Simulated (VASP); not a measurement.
# LuBi (P-6m2) in VASP: relaxation of shape and atoms at fixed volume with PBEsol

Aim: the relaxation of shape and atoms at fixed volume of LuBi with PBEsol.

All numbers are computed with VASP 6.6.1; they aren't measurements. Logs are shortened: lines on timing, memory, paths and dates and some standing lists are left out, and cuts for length are marked.

## 1. The cell of the first run

Symmetry: P-6m2, No. 187, hexagonal system. The conventional cell has a = 4.295 Å, b = 4.295 Å, c = 3.884 Å, α = 90.00°, β = 90.00°, γ = 120.00°. Lu (site symmetry -6m2) has 6 Bi at 3.15 Å and 2 Lu at 3.88 Å within 4.1 Å. Within 4.1 Å of Bi (site symmetry -6m2) lie 6 Lu at 3.15 Å and 2 Bi at 3.88 Å.

## 2. Relaxation of shape and atoms at fixed volume, PBEsol (31.03 Å³/atom)

Input file INCAR:

```
PREC = Accurate
ENCUT = 600
EDIFF = 1E-7
ISMEAR = 0
SIGMA = 0.05
LREAL = False
LASPH = True
NELM = 60
ALGO = Normal
ISIF = 4
LWAVE = False
LCHARG = False
GGA = PS
IBRION = 2
NSW = 60
EDIFFG = -0.01
```

Input file KPOINTS:

```
Automatic mesh
0
Gamma
  10 10 8
```

Input file POSCAR:

```
LuBi
1.0
    4.2954986568      0.0000000000      0.0000000000
   -2.1477493284      3.7200109587      0.0000000000
    0.0000000000      0.0000000000      3.8836714000
Lu Bi
1 1
Direct
    0.0000000000      0.0000000000      0.0000000000
    0.6666666667      0.3333333333      0.5000000000
```

Potentials or basis: VASP PAW PBE potentials, release 64 (Lu, Bi_d).

On the command line:

```console
$ cat potpaw_PBE.64/Lu/POTCAR potpaw_PBE.64/Bi_d/POTCAR > POTCAR
$ mpirun -np 1 vasp_std > vasp.out
```

OUTCAR:

```text
PREC = Accurate
   ENCUT = 600
   EDIFF = 1E-7
   ISMEAR = 0
   LREAL = False
   LASPH = True
   NELM = 60
   ISIF = 4
   GGA = PS
   IBRION = 2
   NSW = 60
   EDIFFG = -0.01

 ion  position               nearest neighbor table
   1  0.000  0.000  0.000-   2 3.15   2 3.15   2 3.15   2 3.15   2 3.15   2 3.15
   2  0.667  0.333  0.500-   1 3.15   1 3.15   1 3.15   1 3.15   1 3.15   1 3.15

  LATTYP: Found a hexagonal cell.
 ALAT       =     4.2954986568
 C/A-ratio  =     0.9041258560

  Lattice vectors:

 A1 = (   4.2954986568,   0.0000000000,   0.0000000000)
 A2 = (  -2.1477493284,   3.7200109587,   0.0000000000)
 A3 = (   0.0000000000,   0.0000000000,   3.8836714000)

Analysis of symmetry for initial positions (statically):
=====================================================================
 Subroutine PRICEL returns:
 Original cell was already a primitive cell.

 Routine SETGRP: Setting up the symmetry group for a
 hexagonal supercell.

 Subroutine GETGRP returns: Found 12 space group operations
 (whereof 12 operations were pure point group operations)
 out of a pool of 24 trial point group operations.

The static configuration has the point symmetry D_3h.

Analysis of symmetry for dynamics (positions and initial velocities):
=====================================================================
 Subroutine PRICEL returns:
 Original cell was already a primitive cell.

 Routine SETGRP: Setting up the symmetry group for a
 hexagonal supercell.

 Subroutine GETGRP returns: Found 12 space group operations
 (whereof 12 operations were pure point group operations)
 out of a pool of 24 trial point group operations.

The dynamic configuration has the point symmetry D_3h.

 Subroutine INISYM returns: Found 12 space group operations
 (whereof 12 operations are pure point group operations),
 and found     1 'primitive' translations

----------------------------------------------------------------------------------------

                                     Primitive cell
[... 147 lines left out ...]
  --------------------------------------------------------------------------------------
  -------------------------------------------------------------------------------------
  Total       -0.7043608     -0.7043608     -0.7574262      0.0000000      0.0000000      0.0000000
  in kB      -18.1846727    -18.1846727    -19.5546760      0.0000000      0.0000000      0.0000000
  external PRESSURE =     -18.6413405 kB  Pullay stress =       0.0000000 kB

 VOLUME and BASIS-vectors are now :
 -----------------------------------------------------------------------------
  energy-cutoff  :      600.00
  volume of cell :       62.06
      direct lattice vectors                 reciprocal lattice vectors
     4.295498657  0.000000000  0.000000000     0.232801842  0.134408206  0.000000000
    -2.147749328  3.720010959  0.000000000     0.000000000  0.268816412  0.000000000
     0.000000000  0.000000000  3.883671400     0.000000000  0.000000000  0.257488314

 POSITION                                       TOTAL-FORCE (eV/Angst)
 -----------------------------------------------------------------------------------
      0.00000      0.00000      0.00000        -0.000000      0.000000      0.000000
      2.14775      1.24000      1.94184         0.000000     -0.000000      0.000000
 -----------------------------------------------------------------------------------
    total drift:                               -0.000000      0.000000      0.000000

  FREE ENERGIE OF THE ION-ELECTRON SYSTEM (eV)
  ---------------------------------------------------
  free  energy   TOTEN  =       -10.3030581520 eV

  energy  without entropy=      -10.3017640528  energy(sigma->0) =      -10.30241110

--------------------------------------- Ionic step        2  -------------------------------------------

 number of electron      40.0000002 magnetization

 Free energy of the ion-electron system (eV)
  ---------------------------------------------------
  ext. energy  EPLUGINS =         0.00000000
  ---------------------------------------------------
  free energy    TOTEN  =       -10.30309131 eV

  energy without entropy =      -10.30181829  energy(sigma->0) =      -10.30245480

 E-fermi :   4.7934     XC(G=0): -10.2859

 val. band max:        4.7932098242   @ k =   0.3000   0.0000   0.0000
 cond. band min:       4.8217546730   @ k =   0.4000   0.0000   0.5000
 fundamental gap:      0.0285448488
 Fermi energy:         4.7933674508

 k-point     1 :       0.0000    0.0000    0.0000
  band No.  band energies     occupation
      1     -52.1514      2.00000
      2     -22.8424      2.00000
      3     -22.8424      2.00000
      4     -22.6772      2.00000
      5     -17.2259      2.00000
      6     -17.2082      2.00000
[... 637 lines left out ...]
     23       7.6471      0.00000
     24       8.3049      0.00000

 [... further k-points ...]

------------------------ aborting loop because EDIFF is reached ----------------------------------------

  FORCE on cell =-STRESS in cart. coord.  units (eV):
  Direction    XX          YY          ZZ          XY          YZ          ZX
  --------------------------------------------------------------------------------------
  -------------------------------------------------------------------------------------
  Total       -0.7127641     -0.7127641     -0.7367813      0.0000000      0.0000000      0.0000000
  in kB      -18.4016236    -18.4016236    -19.0216813      0.0000000      0.0000000      0.0000000
  external PRESSURE =     -18.6083095 kB  Pullay stress =       0.0000000 kB

 VOLUME and BASIS-vectors are now :
 -----------------------------------------------------------------------------
  energy-cutoff  :      600.00
  volume of cell :       62.06
      direct lattice vectors                 reciprocal lattice vectors
     4.297332196  0.000000000  0.000000000     0.232702513  0.134350858 -0.000000000
    -2.148666098  3.721598850 -0.000000000     0.000000000  0.268701717 -0.000000000
    -0.000000000  0.000000000  3.880358021     0.000000000  0.000000000  0.257708179

 POSITION                                       TOTAL-FORCE (eV/Angst)
 -----------------------------------------------------------------------------------
      4.29733      0.00000     -0.00000         0.000000      0.000000     -0.000000
      2.14867      1.24053      1.94018        -0.000000     -0.000000      0.000000
 -----------------------------------------------------------------------------------
    total drift:                               -0.000000      0.000000     -0.000000

  FREE ENERGIE OF THE ION-ELECTRON SYSTEM (eV)
  ---------------------------------------------------
  free  energy   TOTEN  =       -10.3030913098 eV

  energy  without entropy=      -10.3018182912  energy(sigma->0) =      -10.30245480

 reached required accuracy - stopping structural energy minimisation
```

CONTCAR:

```text
LuBi
   1.00000000000000
     4.2973321961777886    0.0000000000000000    0.0000000000000000
    -2.1486660980888943    3.7215988503803636   -0.0000000000000000
    -0.0000000000000000    0.0000000000000000    3.8803580209121109
  Lu              Bi
     1     1
Direct
     1.0000000000000000    0.0000000000000000    0.0000000000000000
     0.6666666667000030    0.3333333332999970    0.5000000000000000

  0.00000000E+00  0.00000000E+00  0.00000000E+00
  0.00000000E+00  0.00000000E+00  0.00000000E+00
```

It took 3.8 min on 1 thread of Intel Xeon 8259CL, shared host; peak memory 0.31 GiB.

What came out:

| Property | Result |
| --- | --- |
| Free energy | -10.3031 eV |
| Energy gained by relaxing | 0.0 meV/atom |
| Ionic steps | 2 |
| Pressure after relaxing | -1.9 GPa |
| Band gap on the k mesh | zero (bands 20 and 21 overlap by 0.25 eV) |

Final structure:
```xyz
2
Lattice="4.2973 0.0000 0.0000 -2.1487 3.7216 0.0000 0.0000 0.0000 3.8804" Properties=species:S:1:pos:R:3 pbc="T T T"
Lu    4.2973    0.0000    0.0000
Bi    2.1487    1.2405    1.9402
```

Levels at points of the mesh, in eV from the Fermi level:
```csv
k point,band 18,band 19,band 20,band 21,band 22,band 23
"(0.00, 0.00, 0.00)",-1.06,-1.06,-0.19,0.71,1.13,3.04
"(0.50, 0.00, 0.00)",-4.61,-0.71,-0.28,-0.20,2.84,2.87
"(0.00, 0.00, 0.50)",-5.17,-0.15,-0.15,1.45,1.45,3.57
"(0.50, 0.00, 0.50)",-3.58,-2.84,-1.53,0.00,2.77,3.14
```

Caveat: the PAW data sets were made with another functional, which shifts forces and pressure a little; spin-orbit coupling is left out, which moves the levels of the heavy elements.
